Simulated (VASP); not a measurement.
# MgZn3S4 (Cmmm) in VASP: relaxation of cell and atoms with PBE

Aim: the relaxation of cell and atoms of MgZn3S4 with PBE.

Program: VASP 6.6.1. These are calculated values, not measurements. Logs are shortened: lines on timing, memory, paths and dates and some standing lists are left out, and cuts for length are marked.

**1. The cell of the first run**

Symmetry: Cmmm, No. 65, orthorhombic system. Conventional cell: a = 7.258 Å, b = 10.253 Å, c = 3.651 Å, α = 90.00°, β = 90.00°, γ = 90.00°. Mg (site symmetry mmm) has 6 S at 2.60 Å within 3.4 Å. Zn (site symmetry 2/m) has 6 S at 2.56 to 2.57 Å within 3.4 Å. Within 3.3 Å of Zn (site symmetry mmm) lie 6 S at 2.53 to 2.55 Å. Within 3.3 Å of S (site symmetry m2m) lie 5 Zn at 2.53 to 2.57 Å and 1 Mg at 2.60 Å. S (site symmetry 2mm) has 4 Zn at 2.55 to 2.56 Å and 2 Mg at 2.60 Å within 3.4 Å.

**2. Relaxation of cell and atoms, PBE**

Contents of INCAR:

```
SYSTEM = MgZn3S4
  ALGO = Normal
  EDIFF = 1E-7
  EDIFFG = -0.04
  ENCUT = 600
  GGA = PE
  GGA_COMPAT = .False.
  IBRION = 2
  ISIF = 3
  ISMEAR = 0
  LASPH = .True.
  LCHARG = .False.
  LREAL = .False.
  LWAVE = .False.
  NELM = 120
  NELMIN = 4
  NSW = 90
  PREC = Accurate
  SIGMA = 0.1
```

Contents of KPOINTS:

```
k-points
0
Gamma
  4 4 6
  0 0 0
```

Contents of POSCAR:

```
MgZn3S4
1.0
    3.6290055555     -5.1266309840      0.0000000000
    3.6290055555      5.1266309840      0.0000000000
    0.0000000000      0.0000000000      3.6508676230
Mg Zn S
1 3 4
Direct
    0.0000000000      0.0000000000      0.0000000000
    0.0000000000      0.5000000000      0.5000000000
    0.5000000000      0.0000000000      0.5000000000
    0.5000000000      0.5000000000      0.0000000000
    0.7467832726      0.2532167274      0.0000000000
    0.7458200241      0.7458200241      0.5000000000
    0.2541799759      0.2541799759      0.5000000000
    0.2532167274      0.7467832726      0.0000000000
```

Potentials or basis: VASP PAW PBE potentials, release 64 (Mg, Zn, S).

The run is started by

```console
$ cat potpaw_PBE.64/Mg/POTCAR potpaw_PBE.64/Zn/POTCAR potpaw_PBE.64/S/POTCAR > POTCAR
$ mpirun -np 1 vasp_std > vasp.out
```

OUTCAR:

```text
SYSTEM = MgZn3S4
   EDIFF = 1E-7
   EDIFFG = -0.04
   ENCUT = 600
   GGA = PE
   IBRION = 2
   ISIF = 3
   ISMEAR = 0
   LASPH = .True.
   LREAL = .False.
   NELM = 120
   NELMIN = 4
   NSW = 90
   PREC = Accurate

 ion  position               nearest neighbor table
   1  0.000  0.000  0.000-   6 2.60   7 2.60   6 2.60   7 2.60   5 2.60   8 2.60
   2  0.000  0.500  0.500-   6 2.56   7 2.56   5 2.57   8 2.57   5 2.57   8 2.57
   3  0.500  0.000  0.500-   6 2.56   7 2.56   5 2.57   8 2.57   5 2.57   8 2.57
   4  0.500  0.500  0.000-   5 2.53   8 2.53   7 2.55   6 2.55   6 2.55   7 2.55
   5  0.747  0.253  0.000-   4 2.53   3 2.57   2 2.57   2 2.57   3 2.57   1 2.60
   6  0.746  0.746  0.500-   4 2.55   4 2.55   2 2.56   3 2.56   1 2.60   1 2.60
   7  0.254  0.254  0.500-   4 2.55   4 2.55   2 2.56   3 2.56   1 2.60   1 2.60
   8  0.253  0.747  0.000-   4 2.53   3 2.57   2 2.57   2 2.57   3 2.57   1 2.60

  LATTYP: Found a base centered orthorhombic cell.
 ALAT       =     7.2580111110
 B/A-ratio  =     1.4126820435
 C/A-ratio  =     0.5030121292

  Lattice vectors:

 A1 = (   3.6290055555,  -5.1266309840,   0.0000000000)
 A2 = (   3.6290055555,   5.1266309840,   0.0000000000)
 A3 = (   0.0000000000,   0.0000000000,   3.6508676230)

Analysis of symmetry for initial positions (statically):
=====================================================================
 Subroutine PRICEL returns:
 Original cell was already a primitive cell.

 Routine SETGRP: Setting up the symmetry group for a
 base centered orthorhombic supercell.

 Subroutine GETGRP returns: Found  8 space group operations
 (whereof  8 operations were pure point group operations)
 out of a pool of  8 trial point group operations.

The static configuration has the point symmetry D_2h.

Analysis of symmetry for dynamics (positions and initial velocities):
=====================================================================
 Subroutine PRICEL returns:
 Original cell was already a primitive cell.

 Routine SETGRP: Setting up the symmetry group for a
 base centered orthorhombic supercell.

 Subroutine GETGRP returns: Found  8 space group operations
 (whereof  8 operations were pure point group operations)
 out of a pool of  8 trial point group operations.

The dynamic configuration has the point symmetry D_2h.

 Subroutine INISYM returns: Found  8 space group operations
 (whereof  8 operations are pure point group operations),
 and found     1 'primitive' translations

[... 114 lines left out ...]
   POTIM  = 0.5000    time-step for ionic-motion
   TEBEG  =    0.0;   TEEND  =   0.0 temperature during run
   PSTRESS=    0.0 pullay stress
   NELECT =      62.0000    total number of electrons
   NUPDOWN=      -1.0000    fix difference up-down
   EMIN   =  10.00;   EMAX   =-10.00  energy-range for DOS
   EFERMI =   0.00;   METHOD = LEGACY
   ISMEAR =     0;   SIGMA  =   0.10  broadening in eV -4-tet -1-fermi 0-gaus
   EFERMI_NEDOS =   21; number of points for ismear=-14 and -15
   IALGO  =     38    algorithm
   IMIX   =      4    mixing-type and parameters
     AMIX     =   0.40;   BMIX     =  1.00
     AMIX_MAG =   1.60;   BMIX_MAG =  1.00
  volume/ion in A,a.u.               =      16.98       114.59
  Fermi-wavevector in a.u.,A,eV,Ry     =   1.260444  2.381893 21.615827  1.588718
  Thomas-Fermi vector in A             =   2.393953
   LORBIT       =      0    0 simple, 1 ext, 2 COOP (PROOUT), +10 PAW based schemes
   GGA     = PE    functional components
   LHFCALC =     F    Hartree Fock is set to
   AEXX    =    0.0000 exact exchange contribution
   IVDW    =     0    specifies the selected vdW correction
   LEPSILON=     F    determine dielectric tensor
   LRPA    =     F    only Hartree local field effects (RPA)
 conjugate gradient relaxation of ions
 non-spin polarized calculation
 Gauss-broadening in eV      SIGMA  =   0.10
  energy-cutoff  :      600.00
  volume of cell :      135.85
 maximum number of plane-waves:      4597
   NGX = 25   NGY = 25   NGZ = 15

 number of electron      62.0000010 magnetization

 Free energy of the ion-electron system (eV)
  ---------------------------------------------------
  ext. energy  EPLUGINS =         0.00000000
  ---------------------------------------------------
  free energy    TOTEN  =       -27.07391261 eV

  energy without entropy =      -27.07111079  energy(sigma->0) =      -27.07251170

 E-fermi :   3.7844     XC(G=0): -10.4677

 val. band max:        3.7283150460   @ k =   0.5000   0.5000   0.5000
 cond. band min:       3.9781662894   @ k =   0.0000   0.0000   0.0000
 fundamental gap:      0.2498512435
 Fermi energy:         3.7843871245

 k-point     1 :       0.0000    0.0000    0.0000
  band No.  band energies     occupation
      1      -9.7187      2.00000
      2      -8.1723      2.00000
      3      -8.1488      2.00000
      4      -7.9370      2.00000
      5      -3.0441      2.00000
      6      -2.9724      2.00000
[... 949 lines left out ...]
     36      10.2030      0.00000
     37      10.3939      0.00000

 [... further k-points ...]

------------------------ aborting loop because EDIFF is reached ----------------------------------------

  FORCE on cell =-STRESS in cart. coord.  units (eV):
  Direction    XX          YY          ZZ          XY          YZ          ZX
  --------------------------------------------------------------------------------------
  -------------------------------------------------------------------------------------
  Total        0.0731769      0.0639491     -0.3073033      0.0000000      0.0000000      0.0000000
  in kB        0.8630553      0.7542219     -3.6243659      0.0000000      0.0000000      0.0000000
  external PRESSURE =      -0.6690296 kB  Pullay stress =       0.0000000 kB

 VOLUME and BASIS-vectors are now :
 -----------------------------------------------------------------------------
  energy-cutoff  :      600.00
  volume of cell :      135.85
      direct lattice vectors                 reciprocal lattice vectors
     3.629005556 -5.126630984  0.000000000     0.137778792 -0.097529938  0.000000000
     3.629005556  5.126630984  0.000000000     0.137778792  0.097529938  0.000000000
     0.000000000  0.000000000  3.650867623     0.000000000  0.000000000  0.273907494

 POSITION                                       TOTAL-FORCE (eV/Angst)
 -----------------------------------------------------------------------------------
      0.00000      0.00000      0.00000        -0.000000     -0.000000      0.000000
      1.81450      2.56332      1.82543         0.000000      0.000000      0.000000
      1.81450     -2.56332      1.82543        -0.000000     -0.000000      0.000000
      3.62901      0.00000      0.00000         0.000000      0.000000      0.000000
      3.62901     -2.53033      0.00000         0.000000      0.007545      0.000000
      5.41317      0.00000      1.82543         0.018327      0.000000      0.000000
      1.84484      0.00000      1.82543        -0.018327      0.000000      0.000000
      3.62901      2.53033      0.00000         0.000000     -0.007545      0.000000
 -----------------------------------------------------------------------------------
    total drift:                               -0.000000      0.000000      0.000000

  FREE ENERGIE OF THE ION-ELECTRON SYSTEM (eV)
  ---------------------------------------------------
  free  energy   TOTEN  =       -27.0739126114 eV

  energy  without entropy=      -27.0711107855  energy(sigma->0) =      -27.07251170

 reached required accuracy - stopping structural energy minimisation
```

OSZICAR:

```text
N       E                     dE             d eps       ncg     rms          rms(c)
DAV:   1     0.515919881388E+03    0.51592E+03   -0.31050E+04  2072   0.215E+03
DAV:   2     0.424732673008E+02   -0.47345E+03   -0.45889E+03  2085   0.462E+02
DAV:   3    -0.260913178330E+02   -0.68565E+02   -0.66759E+02  2467   0.155E+02
DAV:   4    -0.289932886755E+02   -0.29020E+01   -0.28917E+01  2387   0.308E+01
DAV:   5    -0.290531968051E+02   -0.59908E-01   -0.59876E-01  2509   0.485E+00    0.125E+01
DAV:   6    -0.270640392632E+02    0.19892E+01   -0.42566E+00  3171   0.478E+01    0.992E+00
DAV:   7    -0.271032279398E+02   -0.39189E-01   -0.42222E+00  2402   0.101E+01    0.482E+00
DAV:   8    -0.270787241610E+02    0.24504E-01   -0.47165E-01  2719   0.976E+00    0.172E+00
DAV:   9    -0.270731431173E+02    0.55810E-02   -0.74136E-02  2597   0.744E+00    0.323E-01
DAV:  10    -0.270737158945E+02   -0.57278E-03   -0.13654E-02  2661   0.202E+00    0.175E-01
DAV:  11    -0.270737694078E+02   -0.53513E-04   -0.21064E-03  2917   0.546E-01    0.113E-01
DAV:  12    -0.270739051549E+02   -0.13575E-03   -0.62346E-04  2443   0.304E-01    0.492E-02
DAV:  13    -0.270739140145E+02   -0.88597E-05   -0.90591E-05  2597   0.312E-01    0.166E-02
DAV:  14    -0.270739121655E+02    0.18491E-05   -0.36906E-05  2520   0.918E-02    0.107E-02
DAV:  15    -0.270739126947E+02   -0.52919E-06   -0.34607E-06  2317   0.163E-02    0.389E-03
DAV:  16    -0.270739126114E+02    0.83284E-07   -0.91295E-07  2759   0.176E-02
   1 F= -.27073913E+02 E0= -.27072512E+02  d E =-.270739E+02
```

CONTCAR:

```text
MgZn3S4
   1.00000000000000
     3.6290055555000000   -5.1266309840000002    0.0000000000000000
     3.6290055555000000    5.1266309840000002    0.0000000000000000
     0.0000000000000000    0.0000000000000000    3.6508676229999999
  Mg              Zn              S
     1     3     4
Direct
     0.0000000000000000    0.0000000000000000    0.0000000000000000
     0.0000000000000000    0.5000000000000000    0.5000000000000000
     0.5000000000000000    0.0000000000000000    0.5000000000000000
     0.5000000000000000    0.5000000000000000    0.0000000000000000
     0.7467832725999983    0.2532167274000017    0.0000000000000000
     0.7458200240999986    0.7458200240999986    0.5000000000000000
     0.2541799759000014    0.2541799759000014    0.5000000000000000
     0.2532167274000017    0.7467832725999983    0.0000000000000000

  0.00000000E+00  0.00000000E+00  0.00000000E+00
  0.00000000E+00  0.00000000E+00  0.00000000E+00
  0.00000000E+00  0.00000000E+00  0.00000000E+00
  0.00000000E+00  0.00000000E+00  0.00000000E+00
  0.00000000E+00  0.00000000E+00  0.00000000E+00
  0.00000000E+00  0.00000000E+00  0.00000000E+00
  0.00000000E+00  0.00000000E+00  0.00000000E+00
  0.00000000E+00  0.00000000E+00  0.00000000E+00
```

Run time: 5.6 min. Hardware: 1 thread of Oxide Virtual Turin-like, shared host; peak memory 0.32 GiB.

Results:

```
Free energy                  : -27.0739 eV
Pressure after relaxing      : -0.1 GPa
Largest force after relaxing : 0.018 eV/Å
Band gap on the k mesh       : 0.01 eV (least direct gap 0.04 eV)
```

Forces in eV/Å, atoms in the order of the input:
```
Mg   0.000  0.000  0.000
Zn   0.000  0.000  0.000
Zn   0.000  0.000  0.000
Zn   0.000  0.000  0.000
S    0.000  0.008  0.000
S    0.018  0.000  0.000
S   -0.018  0.000  0.000
S    0.000 -0.008  0.000
```

Final structure:
```
CELL_PARAMETERS angstrom
3.62901 -5.12663 0.00000
3.62901 5.12663 0.00000
0.00000 0.00000 3.65087
ATOMIC_POSITIONS crystal
Mg 0.00000 0.00000 0.00000
Zn 0.00000 0.50000 0.50000
Zn 0.50000 0.00000 0.50000
Zn 0.50000 0.50000 0.00000
S 0.74678 0.25322 0.00000
S 0.74582 0.74582 0.50000
S 0.25418 0.25418 0.50000
S 0.25322 0.74678 0.00000
```

Caveat: the relaxation stopped at its first step, so nothing moved; the smearing spreads over this small gap; semilocal functionals underestimate gaps, and a narrow one can read as zero.

The gap in the log of VASP goes by the Fermi energy; the results here count the filled bands.